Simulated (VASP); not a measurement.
VASP runs on MgSe (rock salt) share one base input (PBE GGA, plane waves, VASP's PBE PAW potentials (set 64)) and change the settings named in each case.

INCAR:
```
SYSTEM = MgSe
PREC = Accurate; ENCUT = 400; LREAL = .FALSE.
LASPH = .TRUE.
EDIFF = 1E-6; NELM = 100; ALGO = Normal
LMAXMIX = 4
ISMEAR = 0; SIGMA = 0.05
GGA = PE
ISIF = 2
LWAVE = .FALSE.; LCHARG = .FALSE.
```

File KPOINTS:
```
Automatic mesh
0
G
 8 8 8
0 0 0
```

### POSCAR
```
MgSe
5.5933480
  0.0000000000   0.5000000000   0.4946815396
  0.4746716993   0.0000000000   0.4946815396
  0.4746716993   0.5000000000   0.0000000000
Mg Se
1 1
direct
  0.0000000000   0.0000000000   0.0000000000
  0.4936130000   0.5063870000   0.5063870000
```

POTCAR, in this order: Mg Se (PBE.64 set). Program: vasp_std.

```csv
change,E(σ→0) (eV/atom),pressure (GPa),gap on the mesh (eV)
base run,-3.7342,1.24,1.57
GGA = RP,-3.4611,3.04,1.69
GGA = PS,-4.0418,-0.71,1.53
IVDW = 12,-4.1019,-1.68,1.57
IVDW = 11,-4.0143,-0.44,1.57
GGA = 91,-3.7657,(withheld),(withheld)
"AGGAC = 0.0, GGA = BO, LUSE_VDW = .TRUE., PARAM1 = 0.1833333333, PARAM2 = 0.22",-2.2435,(withheld),(withheld)
```

Q: Fill in the missing entries.

A: 
- AGGAC = 0.0, GGA = BO, LUSE_VDW = .TRUE., PARAM1 = 0.1833333333, PARAM2 = 0.22, pressure (GPa): 0.73
- AGGAC = 0.0, GGA = BO, LUSE_VDW = .TRUE., PARAM1 = 0.1833333333, PARAM2 = 0.22, gap on the mesh (eV): 1.62
- GGA = 91, pressure (GPa): 1.26
- GGA = 91, gap on the mesh (eV): 1.59

Energies of different potentials or functionals have different zeros.

Left out are runs that ran out of time, are held back, or changed the cell or the kind of run, fixed moments of cells without a moment, rows past the twelfth, gaps on odd meshes, pressures of charged cells and columns that move by less than the noise.

The compound is MgSe in the rock salt structure. The cell was not relaxed at this level, it is distorted from the ideal structure.
